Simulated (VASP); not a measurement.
Input:

```xyz
4
Lattice="2.2875 -3.9620 0.0000 2.2875 3.9620 0.0000 0.0000 0.0000 7.4418" Properties=species:S:1:pos:R:3 pbc="T T T"
Mg     2.2875    -1.3207     3.7189
Mg     2.2875     1.3207     7.4398
Te     2.2875    -1.3207     6.5211
Te     2.2875     1.3207     2.8001
```

Calculation: MS2 meta-GGA, VASP's PBE PAW potentials (set 64) (plane waves; VASP). Run with 520 eV cut-off, 6×6×4 Γ-centred mesh, tetrahedra with Blöchl corrections, potentials Mg Te.

Unless said otherwise, spin-orbit coupling is left out, though it shifts the bands of the heavy elements here.

Question: Give the energies of bands 3 to 11 at the high-symmetry points, in eV from the valence-band maximum.

Answer: 
```
band      Γ      M      K      A      L      H
----  -----  -----  -----  -----  -----  -----
3     -3.23  -3.06  -2.54  -1.94  -3.14  -2.94
4     -0.50  -2.58  -2.54  -1.94  -3.14  -2.94
5     -0.50  -1.94  -2.32  -0.26  -0.87  -1.90
6     -0.01  -1.22  -1.38  -0.26  -0.87  -1.90
7     -0.01  -0.97  -1.38  -0.26  -0.87  -0.62
8      0.00  -0.45  -1.34  -0.26  -0.87  -0.62
9      3.16   3.53   3.82   4.04   3.63   4.37
10     3.50   4.33   6.32   4.04   3.63   4.37
11     5.68   4.65   6.32   5.96   4.67   5.41
```

The gap is direct, 3.16 eV, from the valence maximum at Γ to the conduction minimum at Γ.

The compound is MgTe in the wurtzite structure. It was relaxed first.
